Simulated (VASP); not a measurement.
Computed with PW91 GGA, VASP's PBE PAW potentials (set 64) (plane waves; VASP).

VASP input:

INCAR:
```
SYSTEM=NbN
PREC=Accurate; ENCUT=520; LREAL=.FALSE.
LASPH=.TRUE.
EDIFF=1E-6; NELM=100; ALGO=Normal
LMAXMIX=4
ISMEAR=1; SIGMA=0.1
GGA=91
IBRION=2; NSW=60; ISIF=3
EDIFFG=-0.01
LWAVE=.FALSE.; LCHARG=.FALSE.
```

**POSCAR**
```
NbN
1.0
  0.0000000000   2.1950000000   2.1950000000
  2.1950000000   0.0000000000   2.1950000000
  2.1950000000   2.1950000000   0.0000000000
Nb N
1 1
Cartesian
  0.0000000000   0.0000000000   0.0000000000
  2.1950000000   2.1950000000   2.1950000000
```

File KPOINTS:
```
K-points
0
gamma
  13 13 13
```

POTCAR, in this order: Nb_sv N (PBE.64 set). Program: vasp_std.

Energy and stress use the plane-wave basis of the starting cell.

Question: Predict the energy per atom (σ→0), volume per atom, band gap (on the k-mesh).

Answer: 
The energy per atom (σ→0) comes out as -10289 meV/atom and the band gap (on the k-mesh) is none (metal, semimetal or under 0.01 eV). The volume per atom is 10.82 Å³/atom.

### OSZICAR
```
...
DAV:   2    -0.206153958924E+02    0.23192E+00   -0.62371E-01  2675   0.114E+01    0.151E+00
DAV:   3    -0.205695271345E+02    0.45869E-01   -0.27864E-01  3590   0.541E+00    0.708E-01
DAV:   4    -0.205739153138E+02   -0.43882E-02   -0.70936E-03  2878   0.899E-01    0.395E-01
DAV:   5    -0.205783013654E+02   -0.43861E-02   -0.13087E-02  3817   0.639E-01    0.124E-01
DAV:   6    -0.205782726765E+02    0.28689E-04   -0.13883E-04  2375   0.110E-01    0.106E-01
DAV:   7    -0.205783456988E+02   -0.73022E-04   -0.16536E-04  2638   0.212E-01    0.189E-02
DAV:   8    -0.205783448994E+02    0.79940E-06   -0.40606E-06  3253   0.218E-02
   3 F= -.20578345E+02 E0= -.20578541E+02  d E =-.104741E-01
```

The compound is NbN in the rock salt structure, the cubic δ form, which competes with hexagonal ones. This run relaxes it. Symmetry was kept, so distortions that lower it aren't found. VASP warned that the highest band is occupied, so more bands are needed.
